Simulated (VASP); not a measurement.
All values below come from LDA (Ceperley-Alder, Perdew-Zunger), VASP's LDA PAW potentials (set 64) (plane waves; VASP).

Gaps are without spin-orbit coupling.

Task: Order these relaxed crystals by band gap, smallest first: PtCl2, Pnnm (58); Li3BrO, Pm-3m (221); MgS, Fm-3m (225); MgSe, Fm-3m (225).

Result: PtCl2, Pnnm (58) (0.56 eV), MgSe, Fm-3m (225) (1.71 eV), MgS, Fm-3m (225) (2.66 eV), Li3BrO, Pm-3m (221) (4.29 eV)
